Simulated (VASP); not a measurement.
Given:

```xyz
1
Lattice="-1.5484 1.5800 1.5484 1.5484 -1.5800 1.5484 1.5484 1.5800 -1.5484" Properties=species:S:1:pos:R:3 pbc="T T T"
Mo     0.0000     0.0000     0.0000
```

These are PBE GGA, VASP's PBE PAW potentials (set 64) (plane waves; VASP 6.6.1) values and carry that method's errors. Run with 480 eV cut-off, 16×16×16 Γ-centred mesh, first-order Methfessel-Paxton smearing of 0.10 eV, potentials Mo_sv.

Q: Give the stress tensor in GPa (positive for a compressed cell).

A: 
```
14.58   0.00   0.00
 0.00   7.21   0.00
 0.00   0.00  14.58
```
The pressure is its mean diagonal, 12.13 GPa.

The compound is Mo in the bcc structure. This cell was strained or had an atom moved on purpose.
